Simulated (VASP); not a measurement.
Level of theory: LDA (Ceperley-Alder, Perdew-Zunger), VASP's LDA PAW potentials (set 64) (plane waves; VASP).

A VASP calculation is set up with these files.

File KPOINTS:
```
Automatic mesh
0
Gamma
15 15 15
0 0 0
```

File POSCAR:
```
TiN
1
    0.0000000000     2.0496502176     2.0496502176
    2.0496502176     0.0000000000     2.0496502176
    2.0496502176     2.0496502176     0.0000000000
Ti N
1 1
Direct
  0.0000000000   0.0000000000   0.0000000000
  0.5000000000   0.5000000000   0.5000000000
```

INCAR:
```
ALGO = Normal
EDIFF = 1E-6
EDIFFG = -0.02
ENCUT = 620
IBRION = 2
ISIF = 3
ISMEAR = 1
LASPH = .TRUE.
LCHARG = .FALSE.
LMAXMIX = 4
LREAL = .FALSE.
LWAVE = .FALSE.
NELM = 100
NSW = 40
PREC = Accurate
PSTRESS = 300
SIGMA = 0.1
SYSTEM = TiN
```

POTCAR, in this order: Ti_sv N (LDA.64 set). Program: vasp_std.

Energy and stress use the plane-wave basis of the starting cell.

Problem. What does the run give for the energy per atom (σ→0), volume per atom, band gap (on the k-mesh)?

Solution. 
```yaml
energy per atom (σ→0): -10.775 eV/atom
band gap (on the k-mesh): none (metal, semimetal or under 0.01 eV)
volume_per_atom: 8.41 Å³/atom
```

File OSZICAR:
```
...
DAV:   4    -0.215345543402E+02   -0.71313E-02   -0.90562E-02  3268   0.334E+00    0.464E-01
DAV:   5    -0.215448454025E+02   -0.10291E-01   -0.16976E-02  4452   0.112E+00    0.298E-01
DAV:   6    -0.215470607299E+02   -0.22153E-02   -0.13015E-03  3264   0.279E-01    0.221E-01
DAV:   7    -0.215502556653E+02   -0.31949E-02   -0.52145E-03  4448   0.490E-01    0.525E-02
DAV:   8    -0.215504039645E+02   -0.14830E-03   -0.45004E-04  3248   0.161E-01    0.214E-02
DAV:   9    -0.215504281579E+02   -0.24193E-04   -0.69898E-05  4332   0.637E-02    0.458E-03
DAV:  10    -0.215504288472E+02   -0.68931E-06   -0.32432E-06  2932   0.152E-02
   3 F= -.18401879E+02 E0= -.18401950E+02  d E =-.134498E-01
```

The compound is TiN in the rock salt structure. This run relaxes it under an external pressure of 30 GPa. Symmetry was kept, so distortions that lower it aren't found. The electron count is odd and the run is not spin-polarised, which forces a metal.
